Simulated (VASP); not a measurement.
Here is the system:

```xyz
5
Lattice="4.0965 0.0000 0.0000 0.0000 4.0965 0.0000 0.0000 0.0000 4.0965" Properties=species:S:1:pos:R:3 pbc="T T T"
Sr     2.0482     2.0482     2.0482
Hf     0.0000     0.0000     0.0000
O      0.0000     2.0482     0.0000
O      2.0482     0.0000     0.0000
O      0.0000     0.0000     2.0482
```

Computed with PBEsol GGA, VASP's PBE PAW potentials (set 64) (plane waves; VASP 6.6.1). Settings: 520 eV cut-off, 6×6×6 Γ-centred mesh, Gaussian smearing of 0.010 eV, potentials Sr_sv Hf_pv O.

Question: Give the electronic dielectric tensor ε∞ (DFPT, local fields included).

Answer: 
```
4.44  0.00  0.00
0.00  4.44  0.00
0.00  0.00  4.44
```

Question: Give the Born effective charges.

Answer: 
```tsv
atom	Z*xx	Z*yy	Z*zz	mean
Sr1	2.58	2.58	2.58	2.58
Hf2	5.73	5.73	5.73	5.73
O3	-1.86	-4.59	-1.86	-2.77
O4	-4.59	-1.86	-1.86	-2.77
O5	-1.86	-1.86	-4.59	-2.77
```

The structure comes from a computed database's SrHfO3 entry (Pm-3m); how it stands against other phases isn't given here. It was relaxed first.
